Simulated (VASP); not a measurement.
Output of a VASP run:

### OSZICAR
```
...
DAV:   9    -0.269603488569E+02   -0.62888E-07   -0.18065E-07  1128   0.224E-03
   4 F= -.26960349E+02 E0= -.26960349E+02  d E =-.301291E-01
       N       E                     dE             d eps       ncg     rms          rms(c)
DAV:   1    -0.272081206266E+02   -0.24777E+00   -0.14189E+01  1240   0.234E+01    0.327E+00
DAV:   2    -0.270411210695E+02    0.16700E+00   -0.11198E+00  1479   0.561E+00    0.176E+00
DAV:   3    -0.269958589449E+02    0.45262E-01   -0.22148E-01  1457   0.240E+00    0.686E-01
DAV:   4    -0.269806249043E+02    0.15234E-01   -0.65590E-02  1542   0.121E+00    0.384E-01
DAV:   5    -0.269790791442E+02    0.15458E-02   -0.74594E-03  1573   0.408E-01    0.753E-02
DAV:   6    -0.269790358480E+02    0.43296E-04   -0.51797E-04  1464   0.111E-01    0.321E-02
DAV:   7    -0.269790485504E+02   -0.12702E-04   -0.49623E-05  1640   0.348E-02    0.139E-02
DAV:   8    -0.269790480507E+02    0.49975E-06   -0.12101E-05  1526   0.197E-02    0.360E-03
DAV:   9    -0.269790482041E+02   -0.15340E-06   -0.50000E-07  1325   0.395E-03    0.188E-03
DAV:  10    -0.269790482410E+02   -0.36885E-07   -0.13149E-07   956   0.219E-03
   5 F= -.26979048E+02 E0= -.26979048E+02  d E =-.488285E-01
       N       E                     dE             d eps       ncg     rms          rms(c)
DAV:   1    -0.269792879296E+02   -0.23973E-03   -0.14808E-02  1240   0.753E-01    0.102E-01
DAV:   2    -0.269791110934E+02    0.17684E-03   -0.10941E-03  1437   0.175E-01    0.544E-02
DAV:   3    -0.269790671342E+02    0.43959E-04   -0.20042E-04  1489   0.739E-02    0.213E-02
DAV:   4    -0.269790524550E+02    0.14679E-04   -0.68570E-05  1546   0.389E-02    0.112E-02
DAV:   5    -0.269790514311E+02    0.10239E-05   -0.77815E-06  1545   0.130E-02    0.252E-03
DAV:   6    -0.269790514560E+02   -0.24831E-07   -0.75991E-07  1325   0.419E-03
   6 F= -.26979051E+02 E0= -.26979051E+02  d E =-.488317E-01
       N       E                     dE             d eps       ncg     rms          rms(c)
DAV:   1    -0.269792959763E+02   -0.24455E-03   -0.42810E-02  1254   0.112E+00    0.158E-01
DAV:   2    -0.269792372043E+02    0.58772E-04   -0.29540E-03  1438   0.233E-01    0.714E-02
DAV:   3    -0.269791846091E+02    0.52595E-04   -0.65601E-04  1525   0.128E-01    0.638E-02
DAV:   4    -0.269791450399E+02    0.39569E-04   -0.12147E-04  1590   0.523E-02    0.291E-02
DAV:   5    -0.269791423278E+02    0.27121E-05   -0.18144E-05  1572   0.197E-02    0.720E-03
DAV:   6    -0.269791420636E+02    0.26425E-06   -0.19554E-06  1537   0.754E-03    0.245E-03
DAV:   7    -0.269791419410E+02    0.12257E-06   -0.37554E-07  1257   0.239E-03    0.873E-04
DAV:   8    -0.269791419236E+02    0.17434E-07   -0.26509E-08   795   0.105E-03
   7 F= -.26979142E+02 E0= -.26979142E+02  d E =-.904676E-04
       N       E                     dE             d eps       ncg     rms          rms(c)
DAV:   1    -0.269792521190E+02   -0.11018E-03   -0.74717E-03  1254   0.470E-01    0.661E-02
DAV:   2    -0.269792439521E+02    0.81669E-05   -0.51142E-04  1445   0.970E-02    0.296E-02
DAV:   3    -0.269792360359E+02    0.79162E-05   -0.11189E-04  1523   0.529E-02    0.265E-02
DAV:   4    -0.269792298314E+02    0.62045E-05   -0.20859E-05  1561   0.217E-02    0.122E-02
DAV:   5    -0.269792297814E+02    0.49954E-07   -0.31398E-06  1592   0.819E-03    0.302E-03
DAV:   6    -0.269792297079E+02    0.73546E-07   -0.32388E-07  1039   0.315E-03
   8 F= -.26979230E+02 E0= -.26979230E+02  d E =-.178252E-03
```

**OUTCAR**
```
------------------------ aborting loop because EDIFF is reached ----------------------------------------
  FORCE on cell =-STRESS in cart. coord.  units (eV):
  Direction    XX          YY          ZZ          XY          YZ          ZX
  --------------------------------------------------------------------------------------
  Total       -1.1791068     -1.1791070     -1.1993608     -0.0000000      0.0000000      0.0000000
  in kB      -14.0539547    -14.0539576    -14.2953650     -0.0000000      0.0000000      0.0000000
  external PRESSURE =     -14.1344257 kB  Pullay stress =       0.0000000 kB
  volume of cell :      134.42
      direct lattice vectors                 reciprocal lattice vectors
     1.675485428 -2.902026188 -0.000000000     0.298420978 -0.172293414 -0.000000000
     1.675485428  2.902026188 -0.000000000     0.298420978  0.172293414 -0.000000000
     0.000000000 -0.000000000 13.822709870     0.000000000  0.000000000  0.072344715
  FREE ENERGIE OF THE ION-ELECTRON SYSTEM (eV)
  ---------------------------------------------------
  free  energy   TOTEN  =       -26.9792297079 eV

  energy  without entropy=      -26.9792297079  energy(sigma->0) =      -26.97922971

 reached required accuracy - stopping structural energy minimisation
```
(Selected blocks of OUTCAR.)

File POSCAR:
```
MoSe2
1
    1.6994388456    -2.9435148716     0.0000000000
    1.6994388456     2.9435148716     0.0000000000
    0.0000000000     0.0000000000    13.4357959425
Mo Se
2 4
Direct
  0.3333330000   0.6666670000   0.2500000000
  0.6666670000   0.3333330000   0.7500000000
  0.3333330000   0.6666670000   0.8773122637
  0.6666670000   0.3333330000   0.3773122637
  0.6666670000   0.3333330000   0.1226877363
  0.3333330000   0.6666670000   0.6226877363
```

Problem. Write an INCAR and KPOINTS that could have produced this output.

Solution. Several could match; the one computed here: the input of the run itself, optB88-vdW, plane waves, VASP's PBE PAW potentials (set 64).

### INCAR
```
SYSTEM  =  MoSe2
NSW  =  30
LASPH  =  .TRUE.   ! aspherical one-centre terms
EDIFFG  =  -0.01   ! ionic stop
SIGMA  =  0.05
ISMEAR  =  0   ! Gaussian
LCHARG  =  .FALSE.
GGA  =  BO
PARAM1  =  0.1833333333
ENCUT  =  520   ! plane-wave cut-off (eV)
IBRION  =  2
EDIFF  =  1E-7   ! SCF stop (eV)
LUSE_VDW  =  .TRUE.
PARAM2  =  0.22
LMAXMIX  =  4
LWAVE  =  .FALSE.
ISIF  =  4
LREAL  =  .FALSE.   ! projection in real space or not
ALGO  =  Normal   ! blocked Davidson
AGGAC  =  0.0
PREC  =  Accurate
NELM  =  100   ! most electronic steps
```

**KPOINTS**
```
Automatic mesh
0
Gamma
8 8 2
0 0 0
```

POTCAR, in this order: Mo_sv Se (PBE.64 set). Program: vasp_std.

The compound is MoSe2 in the 2H layered structure. This cell is one point of a volume scan, at 1.06 of the reference volume. Symmetry was kept, so distortions that lower it aren't found.
